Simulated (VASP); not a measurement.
Consider the following.

```yaml
crystal:
  lattice:
    - [4.13017, 0.00000, 0.00000]
    - [-2.06509, 3.57684, 0.00000]
    - [0.00000, 0.00000, 7.40048]
  atoms:
    - { symbol: Cu, position: [0.66667, 0.33333, 0.59246] }
    - { symbol: Cu, position: [0.33333, 0.66667, 0.40754] }
    - { symbol: I, position: [0.33333, 0.66667, 0.75664] }
    - { symbol: I, position: [0.66667, 0.33333, 0.24336] }
```

These are r2SCAN meta-GGA, VASP's PBE PAW potentials (set 64) (plane waves; VASP) values and carry that method's errors. Run with 400 eV cut-off, 7×7×4 Γ-centred mesh, tetrahedra with Blöchl corrections, potentials Cu I.

The cores are frozen, which limits the accuracy of field gradients.

Problem. Give the principal components of the electric field gradient (V/Å²) and the asymmetry η at each nucleus.

Solution. 
```tsv
atom	Vxx	Vyy	Vzz	η
Cu1	0.3	0.3	-0.6	0.02
Cu2	0.3	0.3	-0.6	0.02
I3	-86.2	-86.2	172.4	0.00
I4	-86.2	-86.2	172.4	0.00
```

All the atoms sit on threefold axes, so η is zero by symmetry; the 0.02 at Cu is numerical noise on a very small gradient.

The structure comes from a computed database's CuI entry (P-3m1); how it stands against other phases isn't given here. It was relaxed first.
